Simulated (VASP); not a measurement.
OSZICAR of a VASP run on Cs2AgBiBr6 (space group Fm-3m):

**OSZICAR**
```
       N       E                     dE             d eps       ncg     rms          rms(c)
DAV:   1     0.564189596507E+03    0.56419E+03   -0.28004E+04  1092   0.968E+02
DAV:   2     0.230078280414E+02   -0.54118E+03   -0.52951E+03  1290   0.256E+02
DAV:   3    -0.296865588604E+02   -0.52694E+02   -0.52441E+02  1224   0.977E+01
DAV:   4    -0.310623965269E+02   -0.13758E+01   -0.13718E+01  1256   0.194E+01
DAV:   5    -0.311084451174E+02   -0.46049E-01   -0.46011E-01  1400   0.304E+00    0.861E+00
DAV:   6    -0.298680720600E+02    0.12404E+01   -0.28056E+00  1312   0.107E+01    0.589E+00
DAV:   7    -0.298217300802E+02    0.46342E-01   -0.11452E+00  1208   0.394E+00    0.263E+00
DAV:   8    -0.298263197975E+02   -0.45897E-02   -0.70942E-02  1208   0.161E+00    0.107E+00
DAV:   9    -0.298310316401E+02   -0.47118E-02   -0.14676E-02  1152   0.701E-01    0.137E-01
DAV:  10    -0.298315480957E+02   -0.51646E-03   -0.10165E-03   816   0.184E-01
   1 F= -.29831548E+02 E0= -.29274569E+02  d E =-.111396E+01
```

Which electronic solver shows in the log?

It is blocked Davidson (ALGO = Normal, or the opening steps of other solvers). The INCAR had ALGO = Normal.

Can the final energy be trusted as converged?

Only as self-consistent at these settings, not as the ground-state energy of this semiconductor: Fermi smearing of 0.5 eV is far too wide for it and puts an entropy term of -1.11 eV into F (the last line's d E). The loop stopped with EDIFF = 1E-03, NELM = 100 (PBE GGA, plane waves, VASP's PBE PAW potentials (set 64)).

The structure comes from a computed database's Cs2AgBiBr6 entry; how it stands against other phases isn't given here. The cell was not relaxed at this level. The run is one of a series of settings (EDIFF = 1E-03, ISMEAR = -1, SIGMA = 0.5, KPOINTS 4×4×4 Γ-centred mesh shifted by (0.5, 0.5, 0.5) against the base run), some of them coarse on purpose.
